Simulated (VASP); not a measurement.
Energy against volume of NbN (rock salt). These are r2SCAN meta-GGA, VASP's PBE PAW potentials (set 64) (plane waves; VASP) values and carry that method's errors. Settings: 520 eV cut-off, 14×14×14 Γ-centred mesh, first-order Methfessel-Paxton smearing of 0.10 eV, potentials Nb_sv N.

```
V (Å³/atom)  E (eV/atom)
-----------  -----------
10.403         -18.11491
10.725         -18.12583
11.047         -18.11717
11.369         -18.09186
```

Problem. Fit these four points and predict the energy of the run at 10.082 Å³/atom.

Solution. A cubic in V^(−2/3), the third-order Birch-Murnaghan form, passes through the four points with V0 = 10.73 Å³/atom and B0 = 322 GPa, and gives -18.0810 eV/atom there. The run gave -18.0810 eV/atom, +0.0 meV/atom from the fit; all five points give B0 = 323 GPa.

The compound is NbN in the rock salt structure, the cubic δ form, which competes with hexagonal ones. It was relaxed first.
